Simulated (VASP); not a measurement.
Crystal: HfBr2Cl2.

```
CELL_PARAMETERS angstrom
4.63303 0.00000 0.00000
-2.31652 4.01232 0.00000
0.00000 0.00000 9.05977
ATOMIC_POSITIONS crystal
Hf 0.66667 0.33333 0.00000
Br 0.66667 0.33333 0.50000
Br 0.33333 0.66667 0.00000
Cl 0.00000 0.00000 0.70553
Cl 0.00000 0.00000 0.29447
```

The cell was built by a generator and needn't be a form met in nature.

- Program: VASP 6.6.1
- Task: relaxation of cell and atoms
- Functional: PBE
- Potentials or basis: VASP PAW PBE potentials, release 64 (Hf_pv, Br, Cl)
- Cutoff: 520 eV
- k mesh: 4 × 4 × 2
- Occupations: gaussian, width 0.15 eV
- Spin: no spin polarisation

At the start: pressure -5.2 GPa; volume 33.68 Å³/atom.

Question: How do energy, volume and symmetry change on relaxing?

Answer: Over 22 steps the energy falls by 901.0 meV/atom and the volume is 23.53 Å³/atom (-30.2 %); space group P-6m2 (No. 187, to 0.05 Å).

Step by step:
| step | energy change (eV) | largest force (eV/Å) | pressure (GPa) | volume (Å³) |
| --- | --- | --- | --- | --- |
| 1 | 0.0000 | 1.7881 | -5.19 | 168.41 |
| 2 | -1.1259 | 2.2709 | -2.36 | 143.10 |
| 3 | -1.6862 | 2.6243 | 7.09 | 117.72 |
| 4 | -2.1748 | 2.4376 | 8.73 | 113.61 |
| 5 | -3.0796 | 0.9480 | 17.55 | 101.05 |
| 6 | -4.0953 | 0.1002 | 9.21 | 107.16 |
| 7 | -4.2263 | 2.2511 | 3.26 | 114.71 |
| 8 | -4.3317 | 1.2605 | 5.04 | 111.86 |
| 9 | -4.4530 | 0.5099 | 2.56 | 114.94 |
| 10 | -4.4860 | 0.0954 | 0.41 | 118.17 |
| 11 | -4.4864 | 0.0207 | 0.55 | 117.84 |
| 12 | -4.4940 | 0.0195 | 0.30 | 118.30 |
| 13 | -4.4998 | 0.1395 | -0.33 | 119.33 |
| 14 | -4.4999 | 0.1250 | -0.41 | 119.27 |
| 15 | -4.4986 | 0.0718 | -0.07 | 118.79 |
| 16 | -4.4999 | 0.1237 | -0.26 | 119.15 |
| 17 | -4.5000 | 0.1373 | -0.22 | 119.20 |
| 18 | -4.5000 | 0.1396 | -0.26 | 119.24 |
| 19 | -4.5019 | 0.1200 | -0.24 | 118.92 |
| 20 | -4.5049 | 0.0806 | 0.00 | 117.98 |
| 21 | -4.4963 | 0.0424 | 0.88 | 116.09 |
| 22 | -4.5048 | 0.0466 | 0.17 | 117.63 |

Final structure:
```
Hf Br Cl
1.0
     4.73363    0.00000    0.00000
    -2.36681    4.09944    0.00000
     0.00000    0.00000    6.06195
Hf Br Cl
1 2 2
Direct
  0.66667 0.33333 0.00000
  0.66667 0.33333 0.50000
  0.33333 0.66667 0.00000
  0.00000 0.00000 0.76909
  0.00000 0.00000 0.23091
```

Caveat: the volume moved by over 15 % at a fixed basis, so the end points are rough; the relaxation stopped at a loose force limit of 0.08 eV/Å, so its end isn't a converged minimum.

The PBE cell relaxation behind this (5 atoms in its input) took 4.5 min on one MPI rank of Intel Xeon Platinum 8488C (Sapphire Rapids). Launch command: `mpirun -np 1 vasp_std > vasp.out`. The host was shared with other jobs.
